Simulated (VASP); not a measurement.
## Te (space group P3_221): computed properties

Computed with PBEsol GGA, VASP's PBE PAW potentials (set 64) (plane waves; VASP 6.6.1).

- space group: P3_221 (154)
- cell: a = b = 4.329 Å, c = 5.967 Å, α = β = 90.00°, γ = 120.00°
- volume per atom: 32.27 Å³/atom
- band gap (over mesh and band path): none (metal, semimetal or under 0.01 eV)
- Hill bulk modulus: 35.8 GPa
- Hill shear modulus: 225 kbar
- Poisson's ratio: 0.241
- band gap with spin-orbit coupling: none (metallic)
- density: 6.57 g/cm³
- optical Γ-point spectrum: 84 (×2), 87, 107, 130 (×2) cm⁻¹

```xyz
3
Lattice="4.3286 0.0000 0.0000 -2.1643 3.7487 0.0000 0.0000 0.0000 5.9669" Properties=species:S:1:pos:R:3 pbc="T T T"
Te     1.2162     0.0000     0.9945
Te    -0.6081     1.0532     4.9724
Te     1.5562     2.6955     2.9835
```

Finite-difference elastic constants of metals are sensitive to mesh and smearing; shear constants can be off by tens of GPa. Unless said otherwise, spin-orbit coupling is left out, though it shifts the bands of the heavy elements here.

The structure comes from a measured Te entry (P3_221) of the Crystallography Open Database, whose conditions weren't checked. It was relaxed first. Symmetry was kept, so distortions that lower it aren't found.
